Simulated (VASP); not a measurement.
Input for VASP

POSCAR:
```
Sn
1
    0.0000000000     6.1311316500     6.1311316500
    6.1311316500     0.0000000000     6.1311316500
    6.1311316500     6.1311316500     0.0000000000
Sn
2
Direct
  0.0000000000   0.0000000000   0.0000000000
  0.2500000000   0.2500000000   0.2500000000
```

### KPOINTS
```
Automatic mesh
0
Gamma
3 3 3
0 0 0
```

**INCAR**
```
SYSTEM = Sn
PREC = Accurate
ENCUT = 400
EDIFF = 1E-6
NELM = 100
ALGO = Normal
LREAL = .FALSE.
LASPH = .TRUE.
ISMEAR = 0
SIGMA = 0.05
GGA = PE
LMAXMIX = 4
LWAVE = .FALSE.
LCHARG = .FALSE.
ISIF = 2
```

POTCAR, in this order: Sn_d (PBE.64 set). Program: vasp_std.

Does this input run properly? What does VASP do?

There is a fault: the lattice was typed in bohr, and VASP reads ångström. The run ends without an error. Against the sound run, the energy per atom (σ→0) rises by 3.049 eV/atom; the pressure falls by 4.21 GPa; the volume increases by 570 %. Both runs are without spin polarisation; atoms this far apart can carry moments, which would lower the energy of the stretched cell and make the rise smaller.

**standard output**
```
 POSCAR found type information on POSCAR Sn
 POSCAR found :  1 types and       2 ions
 Reading from existing POTCAR
 Reading from existing POTCAR
 LDA part: xc-table for (Slater+PW92), standard interpolation
 POSCAR, INCAR and KPOINTS ok, starting setup
 WAVECAR not read
 entering main loop
       N       E                     dE             d eps       ncg     rms          rms(c)
DAV:   1     0.145666273496E+03    0.14567E+03   -0.10877E+04   208   0.950E+02
DAV:   2     0.975157920009E+01   -0.13591E+03   -0.13550E+03   176   0.254E+02
DAV:   3    -0.105724189975E+01   -0.10809E+02   -0.10756E+02   152   0.912E+01
DAV:   4    -0.144872312128E+01   -0.39148E+00   -0.38926E+00   152   0.198E+01
DAV:   5    -0.146566235162E+01   -0.16939E-01   -0.16937E-01   178   0.375E+00    0.470E-01
DAV:   6    -0.146780659746E+01   -0.21442E-02   -0.20681E-02   144   0.115E+00    0.314E-01
DAV:   7    -0.147488015469E+01   -0.70736E-02   -0.31973E-02   144   0.773E-01    0.791E-02
DAV:   8    -0.147611648388E+01   -0.12363E-02   -0.13682E-03   146   0.428E-01    0.491E-02
DAV:   9    -0.147650131437E+01   -0.38483E-03   -0.71186E-04   144   0.165E-01    0.841E-03
DAV:  10    -0.147648473889E+01    0.16575E-04   -0.33424E-05   148   0.793E-02    0.356E-03
DAV:  11    -0.147647535419E+01    0.93847E-05   -0.80137E-06   146   0.305E-02    0.177E-03
DAV:  12    -0.147647519178E+01    0.16241E-06   -0.17399E-06   104   0.152E-02
   1 F= -.14764752E+01 E0= -.14650514E+01  d E =-.228476E-01
```

OUTCAR:
```
------------------------ aborting loop because EDIFF is reached ----------------------------------------
  FORCE on cell =-STRESS in cart. coord.  units (eV):
  Direction    XX          YY          ZZ          XY          YZ          ZX
  --------------------------------------------------------------------------------------
  Total       -2.2497544     -2.2497544     -2.2497544      0.0000000      0.0000000     -0.0000000
  in kB       -7.8197664     -7.8197664     -7.8197664      0.0000000      0.0000000     -0.0000000
  external PRESSURE =      -7.8197664 kB  Pullay stress =       0.0000000 kB
  volume of cell :      460.95
      direct lattice vectors                 reciprocal lattice vectors
     0.000000000  6.131131650  6.131131650    -0.081551014  0.081551014  0.081551014
     6.131131650  0.000000000  6.131131650     0.081551014 -0.081551014  0.081551014
     6.131131650  6.131131650  0.000000000     0.081551014  0.081551014 -0.081551014
 POSITION                                       TOTAL-FORCE (eV/Angst)
 -----------------------------------------------------------------------------------
      0.00000      0.00000      0.00000        -0.000000     -0.000000     -0.000000
      3.06557      3.06557      3.06557         0.000000      0.000000      0.000000
 -----------------------------------------------------------------------------------
    total drift:                                0.000000     -0.000000      0.000000
  FREE ENERGIE OF THE ION-ELECTRON SYSTEM (eV)
  ---------------------------------------------------
  free  energy   TOTEN  =        -1.4764751918 eV

  energy  without entropy=       -1.4536276410  energy(sigma->0) =       -1.46505142
```
(Selected blocks of OUTCAR.)

To mend it, correct POSCAR, correct KPOINTS.
### POSCAR
```
Sn
1
    0.0000000000     3.2445000000     3.2445000000
    3.2445000000     0.0000000000     3.2445000000
    3.2445000000     3.2445000000     0.0000000000
Sn
2
Direct
  0.0000000000   0.0000000000   0.0000000000
  0.2500000000   0.2500000000   0.2500000000
```
**KPOINTS**
```
Automatic mesh
0
Gamma
5 5 5
0 0 0
```
The mended run (PBE GGA, plane waves, VASP's PBE PAW potentials (set 64)) converges, and its OSZICAR ends with
```
   1 F= -.75633700E+01 E0= -.75625884E+01  d E =-.156318E-02
```

The compound is Sn in the diamond structure, grey tin, stable below 13 °C. The cell was not relaxed at this level.
